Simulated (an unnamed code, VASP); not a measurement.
# Rh (zigzag Rh chain) in two plane-wave programs

Wanted: the spread between two codes on one cell, functional and k mesh. Of the first pair: The structure shown is the start of the unnamed-code relaxation below; VASP solves that cell, so the two are compared at the walk's first step.

Calculated with the unnamed code; plane waves, with VASP 6.6.1 beside it; PBE.

## Step 1: The structure

The cell holds 2 atoms: 2 Rh. Its edges and angles: a = 9.000 Å, b = 7.500 Å, c = 4.764 Å, α = 90.0°, β = 90.0°, γ = 90.0°. Vacuum lies along a and b. The structure's axis is c.

## Step 2: unnamed code: relaxation, PBE

The unnamed code runs on its default PAW (the set named soft_2) files.

The two programs are compared at the cell with which this relaxation starts, whose forces are those of its first step.

input.yaml reads:

```yaml
crystal:
  lattice:
    - [9.0, 0.0, 0.0]
    - [0.0, 7.5, 0.0]
    - [0.0, 0.0, 4.7643852111]
  atoms:
    - { symbol: Rh, position: [0.429631429, 0.5, 0.0], spin: 1.0 }
    - { symbol: Rh, position: [0.570368571, 0.5, 0.5], spin: 1.0 }
magnetization:
  spin_polarized: true
kpoints:
  mp_grid: { grid: [1, 1, 17] }
scf:
  occupations: { method: fermi_dirac, width: 0.05 }
hamiltonian:
  xc: pbe
relax:
  cell: { fix: [a, b, alpha, beta, gamma] }
  max_steps: 60
```

Started as:

```
> dft run input.yaml --threads 4 --pin off --max-ram 8192MiB --backend cpu --events-out ev --progress --plain --runs-dir out
```

Numbers of over 12 decimals in the logs are rounded to 6 here.

The log of the run:

```text
Engine: dft, aarch64-unknown-linux-gnu
Pseudopotentials: kind: paw
Pseudopotential: Rh, paw, valence charge 17, recommended cutoff 420 eV (normal), Rh.paw
Functional definition: PBE
  parameter kappa = 0.804
  parameter beta = 0.066725
  exchange = pbe_x(kappa = kappa, mu = beta*pi^2/3)
  correlation = pbe_c(beta = beta)
Crystal: 2 atoms, lattice volume = 321.596 Å³
Basis set: ecut = 420 eV, 6265 PW (Γ), exchange–correlation on 128×108×64 points (8 copies of the dense FFT grid, shifted against one another)
Bands: 22, of which v1, the nominal top of the filled ones, is band 17 counted from 1 (16 counted from 0)
Symmetry: 8 space group operations
Space group: Pmma (ITA 51), of the structure as read, at distance tolerance 6.9e-5 Å
Magnetic group: BNS 51.289 (UNI 387), of the structure as read, at distance tolerance 6.9e-5 Å
k-points: 9 of 17
Non-local potential: Rh, projectors of the file, l = 0: 3, l = 1: 2, l = 2: 2, l = 3: 1
PAW form: soft (Blöchl's): semilocal exchange-correlation on the pseudo side does not see the compensation charge
PAW one-centre angular grid: Rh, 590 points (default); XC on 64 Gauss nodes
Initial density: superposition of atomic densities (neutral atoms: chi_scale 0, normalization atom)
Starting moments: Σ|m| = 2 μB on 2 of 2 sites
Initial wavefunctions: pseudopotential atomic-orbital guess
Functional: x = pbe(κ = 0.804, μ = 0.219515), c = pbe(β = 0.066725)
iter 1 solved again at ethr=2.64e-3 eV; its pass at ethr=3.10e-3 eV (dr2=8.97e-1 eV) is discarded
SCF iter   1: F=—  HF=-12798.488377 eV  |F-HF|=—  |Δ(HF+E_count)|=         —  Δρ=1.35e-2 (↑1.03e-2 ↓1.35e-2)  dr2=9.12e-1  dr2_m=2.23e-1  M=2.678 μB ∫|m|=2.679 μB  β_m=0.30  ethr=2.64e-3  ⟨swp⟩=1.0  Hψ=2415  notcnv=0
Mixer restart at iter 1: flushing history
preconditioner: auto → LDOS  [metal: Δε(μ)=0.045 eV  Ē_g=3.296 eV  σ=0.050 eV  W_gap=0.21  n_scr=38 (ndim 8)  ℏωp=8.8 eV  f_vac=0.699  D(μ)=9.11/eV (n_scr^D=72)]
spin=Collinear: LDOS preconditioning applied to the charge; magnetization (m = ρ↑ − ρ↓) channel mixes plain (no charge-response kernel on spin).
SCF iter   2: F=—  HF=-12798.378247 eV  |F-HF|=—  |Δ(HF+E_count)|=   1.10e-1  Δρ=1.04e-2 (↑7.64e-3 ↓1.04e-2)  dr2=3.24e-1  dr2_m=1.63e-1  M=2.873 μB ∫|m|=2.873 μB  β_m=0.58  ethr=2.64e-3  ⟨swp⟩=2.0  Hψ=449  notcnv=0
SCF iter   3: F=—  HF=-12798.526183 eV  |F-HF|=—  |Δ(HF+E_count)|=   1.48e-1  Δρ=4.26e-3 (↑3.87e-3 ↓4.26e-3)  dr2=1.66e-2  dr2_m=4.31e-2  M=3.264 μB ∫|m|=3.269 μB  β_m=0.76  ethr=9.52e-4  ⟨swp⟩=2.0  Hψ=618  notcnv=0
SCF iter   4: F=—  HF=-12798.631700 eV  |F-HF|=—  |Δ(HF+E_count)|=         —  Δρ=3.55e-3 (↑3.55e-3 ↓2.88e-3)  dr2=5.66e-3  dr2_m=2.63e-2  M=3.537 μB ∫|m|=3.552 μB  β_m=0.76  ethr=4.88e-5  ⟨swp⟩=2.1  Hψ=760  notcnv=0
Mixer restart at iter 4: flushing history
SCF iter   5: F=—  HF=-12798.633750 eV  |F-HF|=—  |Δ(HF+E_count)|=   2.05e-3  Δρ=1.49e-3 (↑9.55e-4 ↓1.49e-3)  dr2=1.56e-3  dr2_m=3.90e-3  M=3.549 μB ∫|m|=3.570 μB  β_m=0.88  ethr=1.67e-5  ⟨swp⟩=2.3  Hψ=740  notcnv=0
SCF iter   6: F=—  HF=-12798.635405 eV  |F-HF|=—  |Δ(HF+E_count)|=   1.65e-3  Δρ=5.25e-4 (↑5.25e-4 ↓3.31e-4)  dr2=1.41e-3  dr2_m=1.23e-4  M=3.554 μB ∫|m|=3.581 μB  β_m=0.76  ethr=4.58e-6  ⟨swp⟩=2.0  Hψ=807  notcnv=0
SCF iter   7: F=—  HF=-12798.635069 eV  |F-HF|=—  |Δ(HF+E_count)|=   3.36e-4  Δρ=2.28e-4 (↑5.61e-5 ↓2.28e-4)  dr2=5.76e-5  dr2_m=5.42e-5  M=3.557 μB ∫|m|=3.585 μB  β_m=0.88  ethr=4.13e-6  ⟨swp⟩=2.7  Hψ=722  notcnv=0
SCF iter   8: F=—  HF=-12798.635122 eV  |F-HF|=—  |Δ(HF+E_count)|=   5.27e-5  Δρ=5.53e-5 (↑3.43e-5 ↓5.53e-5)  dr2=1.02e-5  dr2_m=1.60e-6  M=3.557 μB ∫|m|=3.586 μB  β_m=0.78  ethr=1.69e-7  ⟨swp⟩=2.5  Hψ=761  notcnv=0
SCF iter   9: F=—  HF=-12798.635121 eV  |F-HF|=—  |Δ(HF+E_count)|=   4.94e-7  Δρ=1.32e-5 (↑8.49e-6 ↓1.32e-5)  dr2=2.94e-7  dr2_m=2.50e-7  M=3.557 μB ∫|m|=3.587 μB  β_m=0.89  ethr=2.99e-8  ⟨swp⟩=2.1  Hψ=637  notcnv=0
SCF iter  10: F=—  HF=-12798.635121 eV  |F-HF|=—  |Δ(HF+E_count)|=   2.79e-7  Δρ=5.17e-6 (↑3.75e-6 ↓5.17e-6)  dr2=1.28e-7  dr2_m=2.34e-8  M=3.557 μB ∫|m|=3.586 μB  β_m=0.84  ethr=8.64e-10  ⟨swp⟩=2.1  Hψ=682  notcnv=0
SCF iter  11: F=-12798.635121 eV  HF=-12798.635121 eV  |F-HF|=2.00e-9  |Δ(HF+E_count)|=   4.36e-9  Δρ=1.84e-6 (↑6.75e-7 ↓1.84e-6)  dr2=4.21e-9  dr2_m=2.96e-9  M=3.557 μB ∫|m|=3.586 μB  ethr=2.94e-10  ⟨swp⟩=2.0  Hψ=1426  notcnv=0
SCF 1 converged in 11 iterations: F = -12798.635121 eV  dr2 = 4.21e-9
  greatest PAW one-centre occupation: 1.000 electrons in one spin orbital (limit 2), on the Rh atom at site 1 (counted from 0), in its partial waves of l = 0
relax step   1: F+E_penalty+E_count = -12798.63512136 eV  Δ(F+E_penalty+E_count) = +0.000e0 eV  max|allowed force component| = 1.609e0 eV/Å  Δτ_max = 0.0000 Å  P = -1.980 GPa  Ω = 321.596 Å³  fix = [a, b, alpha, beta, gamma]  reactions: a -1.059, b -0.132 GPa  (11 SCF iters, dr2 threshold 1.00e-7 eV, accepted)
[...]
relax step  14: F+E_penalty+E_count = -12800.75913650 eV  Δ(F+E_penalty+E_count) = -9.554e-4 eV  max|allowed force component| = 2.153e-2 eV/Å  Δτ_max = 0.0069 Å  P = -0.124 GPa  Ω = 171.844 Å³  energy of the carried Pulay correction = +8.275e-3 eV  fix = [a, b, alpha, beta, gamma]  reactions: a -0.190, b -0.169 GPa  (6 SCF iters, dr2 threshold 2.00e-7 eV, accepted)
[...]
relax step  15: F+E_penalty+E_count = -12800.75915735 eV  Δ(F+E_penalty+E_count) = -2.086e-5 eV  max|allowed force component| = 1.587e-3 eV/Å  Δτ_max = 0.0011 Å  P = -0.108 GPa  Ω = 171.880 Å³  energy of the carried Pulay correction = +8.273e-3 eV  fix = [a, b, alpha, beta, gamma]  reactions: a -0.150, b -0.169 GPa  (5 SCF iters, dr2 threshold 2.90e-8 eV, accepted)
[...]
relax step  16: F+E_penalty+E_count = -12800.75493744 eV  Δ(F+E_penalty+E_count) = +4.220e-3 eV  max|allowed force component| = 9.212e-4 eV/Å  Δτ_max = 0.0000 Å  P = -0.105 GPa  Ω = 171.880 Å³  fix = [a, b, alpha, beta, gamma]  reactions: a -0.143, b -0.173 GPa  stress off target by 7.49e-4 GPa on what of the cell is left free  SCF on the basis re-selected at this cell (its energy is not comparable with the rows above)  (9 SCF iters)
basis re-selected at this cell: Δ(F+E_penalty+E_count) = +4.220e-3 eV, ΔP = +0.002 GPa vs the last step (what re-selecting the basis moved, of the pressure what is left beyond the Pulay correction that the steps carried, after the strain that the cell walked since its last selection, with what the two solves' SCF thresholds leave and, on support functions, any second-order correction that the steps lacked; it is no measure of the basis error at this ecutwfc). The dense FFT grid was sized anew with the basis: this SCF ran on 64×54×18 points, the steps before it on 64×54×32, so part of this shift can come from that change (see relax.cell in the input reference). [rest of the remark cut]
SCF converged after 9 iterations
Magnetization: 2.8551 μB (18.4275 up, 15.5725 down)
Absolute magnetization: 2.8745 μB (∫|ρ↑−ρ↓|, with the PAW one-centre terms)
Spin contamination: 0.0079 ħ² per cell (⟨S²⟩ above its minimum at these occupations)
Per-site moments (μB) at R_I (Å): [(1.197656, 1.026993), (1.197656, 1.026993)]
Free energy (F): -12800.754937 eV
Harris-Foulkes:  -12800.754937 eV  (|F-HF|=0.00e0)
Internal energy: -12800.715586 eV  (E = F + TS)
E sigma→0 (E₀):  -12800.735262 eV
Entropy (-TS):   -0.039352 eV (-19.676 meV/atom)
Fermi energy:    -0.315555 eV
--- Per-component energies (eV) ---
  E_band       = -908.189524
  E_kinetic    = 1144.057302
  E_local      = -11645.170871  (includes V_loc(G=0)·N_el)
  E_nonlocal   = 719.962389
  E_hartree    = 4985.198786
  E_xc         = -437.673155
  E_vxc        = -548.434944  (∫ρ·V_xc dr)
  E_paw        = -7178.252323  (= ΣΔE_a)
  E_vpaw       = -549.002787  (= ΣTr[D̂ρ^β])
  E_aug_tail   = 0.001800  (compensation charges beyond the density's cutoff)
  E_ewald      = -388.839514
  E_smearing   = -0.039352  (= −TS)
  E_closure    = -0.000000  (closes the sum)
  Σ components = -12800.754937   (vs F -12800.754937, Δ=0.00e0)
--- Forces (eV/Å), atoms counted from 1 ---
  atom   1  Rh    -0.00092121     0.00000000    -0.00000000
  atom   2  Rh     0.00092121    -0.00000000     0.00000000
  max |Σ_I F_I| component: 2.17e-19 eV/Å
--- Stress (GPa, compression-positive) ---
       -0.143391      -0.000000       0.000000
       -0.000000      -0.173213      -0.000000
        0.000000      -0.000000       0.000749
  P = ⅓ Tr σ = -0.1053 GPa (-1.053 kbar)
--- Relaxed structure (15 steps of the walk, 15 accepted, 1 SCFs on fresh bases) ---
  F+E_penalty+E_count = -12800.75493744 eV   max|allowed force component| = 9.212e-4 eV/Å   (the final SCF, on the basis selected at the relaxed cell)
  cell:  # Å, volume = 171.8804 Å³
    - [9.0, 0, 0]
    - [0, 7.5, 0]
    - [0, 0, 2.546377]
  atoms:
    - { symbol: Rh, position: [0.381138, 0.500000, 5.085044977083599e-18] }
    - { symbol: Rh, position: [0.618862, 0.500000, 0.500000] }
```

Run time: 31 s. Hardware: 4 threads of Arm Neoverse V2, shared host.

## Step 3: VASP: single point, PBE, start cell, pair 1

The same cell, functional, mesh and smearing now go to VASP, with its own data sets.

Lines of VASP's logs that name or quote its potential files are left out.

INCAR reads:

```
SYSTEM = Rh
PREC = Accurate
ENCUT = 400
EDIFF = 1E-06
NELM = 200
ISMEAR = -1
SIGMA = 0.05
LREAL = .FALSE.
ALGO = Normal
GGA = PE
NBANDS = 24
ISPIN = 2
MAGMOM = 1.2 1.2
LASPH = .TRUE.
LMAXMIX = 4
LORBIT = 11
LWAVE = .FALSE.
LCHARG = .FALSE.
ISIF = 2
GGA_COMPAT = .FALSE.
KPAR = 2
```

POSCAR reads:

```
Rh
1.0
    9.0000000000      0.0000000000      0.0000000000
    0.0000000000      7.5000000000      0.0000000000
    0.0000000000      0.0000000000      4.7643850000
Rh
2
Direct
    0.4296314444      0.5000000000      0.0000000000
    0.5703685556      0.5000000000      0.5000001049
```

KPOINTS reads:

```
Automatic mesh
0
Gamma
1 1 17
0 0 0
```

Potentials, in the order of the species: Rh_pv (PBE family, release 64).

Started as:

```
> mpirun -np 2 vasp_std
```

The log of the run:

```text
[banner, memory and clock lines left out]
running    2 mpi-ranks, on    1 nodes
 distrk:  each k-point on    1 cores,    2 groups
 distr:  one band on    1 cores,    1 groups

 POSCAR found type information on POSCAR Rh
 POSCAR found :  1 types and       2 ions
 LDA part: xc-table for (Slater+PW92), standard interpolation
 POSCAR, INCAR and KPOINTS ok, starting setup
 FFT: planning ... GRIDC
 FFT: planning ... GRID_SOFT
 FFT: planning ... GRID
 WAVECAR not read
 entering main loop
       N       E                     dE             d eps       ncg     rms          rms(c)
DAV:   1     0.144859960889E+03    0.14486E+03   -0.14110E+04  1152   0.747E+02
DAV:   2     0.964599996244E+00   -0.14390E+03   -0.13214E+03  1120   0.204E+02
DAV:   3    -0.733871037012E+01   -0.83033E+01   -0.75663E+01   968   0.407E+01
DAV:   4    -0.744504661816E+01   -0.10634E+00   -0.10616E+00  1000   0.520E+00
DAV:   5    -0.744752813937E+01   -0.24815E-02   -0.24813E-02  1152   0.786E-01    0.466E+00
DAV:   6    -0.729486880248E+01    0.15266E+00   -0.62228E-01   888   0.534E+00    0.230E+00
DAV:   7    -0.728531276980E+01    0.95560E-02   -0.19403E-01   864   0.228E+00    0.116E+00
DAV:   8    -0.733861564532E+01   -0.53303E-01   -0.70753E-02   888   0.135E+00    0.562E-01
DAV:   9    -0.738234738670E+01   -0.43732E-01   -0.29055E-02   928   0.593E-01    0.256E-01
DAV:  10    -0.739259428602E+01   -0.10247E-01   -0.15915E-02   872   0.347E-01    0.124E-01
DAV:  11    -0.739226043707E+01    0.33385E-03   -0.22972E-03   864   0.196E-01    0.660E-02
DAV:  12    -0.739260534184E+01   -0.34490E-03   -0.31054E-04   880   0.100E-01    0.437E-02
DAV:  13    -0.739334283796E+01   -0.73750E-03   -0.38570E-04   880   0.106E-01    0.313E-02
DAV:  14    -0.739365769168E+01   -0.31485E-03   -0.29791E-04   864   0.962E-02    0.250E-02
DAV:  15    -0.739378642024E+01   -0.12873E-03   -0.13341E-04   880   0.606E-02    0.144E-02
DAV:  16    -0.739382332700E+01   -0.36907E-04   -0.16419E-04   872   0.621E-02    0.867E-03
DAV:  17    -0.739380781354E+01    0.15513E-04   -0.73467E-05   864   0.442E-02    0.468E-03
DAV:  18    -0.739384008824E+01   -0.32275E-04   -0.43901E-05   832   0.345E-02    0.226E-03
DAV:  19    -0.739383215045E+01    0.79378E-05   -0.45998E-05   840   0.334E-02    0.143E-03
DAV:  20    -0.739383254552E+01   -0.39508E-06   -0.23898E-05   792   0.240E-02    0.792E-04
DAV:  21    -0.739382746468E+01    0.50808E-05   -0.90930E-06   784   0.145E-02    0.322E-04
DAV:  22    -0.739382718164E+01    0.28304E-06   -0.11376E-06   720   0.511E-03
   1 F= -.73938272E+01 E0= -.73781476E+01  d E =-.313591E-01  mag=     3.5582
```

(Continued in part 2 of 2.)

[Lines on the potential files, build, host, timing and source positions are cut from VASP's logs without a mark.]

[Logs are printed without paths, hosts, clocks, repeated set-up lines and the standing remarks that a program may print on its own settings, such as how far it seeks lower states.]

[Hosts, paths, dates, database ids (printed as entryN), source tags and the programs' standing remarks are cut or masked in the printed files.]

[VASP runs that did not converge can be left out without a line of their own.]
